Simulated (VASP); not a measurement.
Consider the following.

```
Au
1.0
    2.93824     0.00000     0.00000
    0.00000     2.93824     0.00000
    0.00000     0.00000    31.89804
Au
8
Direct
  0.00000   0.50000   0.27249
  0.50000   0.00000   0.33675
  0.00000   0.50000   0.40219
  0.50000   0.00000   0.46732
  0.00000   0.50000   0.53268
  0.50000   0.00000   0.59781
  0.00000   0.50000   0.66325
  0.50000   0.00000   0.72751
```

Calculation: PBE GGA, VASP's PBE PAW potentials (set 64) (plane waves; VASP). Numerical set-up: PREC = Normal, 400 eV cut-off, 9×9×1 Γ-centred mesh, first-order Methfessel-Paxton smearing of 0.10 eV, potentials Au.

Unless said otherwise, spin-orbit coupling is left out, though it shifts the bands of the heavy elements here.

What does the run give for the energy per atom (σ→0), band gap (on the k-mesh) with the smallest direct gap where there is one?

```json
{
  "band gap (on the k-mesh)": "none (metal, semimetal or under 0.01 eV)",
  "energy per atom (σ→0)": "-3.111 eV/atom"
}
```

The absolute energy has meaning only against runs of the same code, potentials and settings.

The cell is a thin slab with vacuum, built from Au (fcc): (100) face.
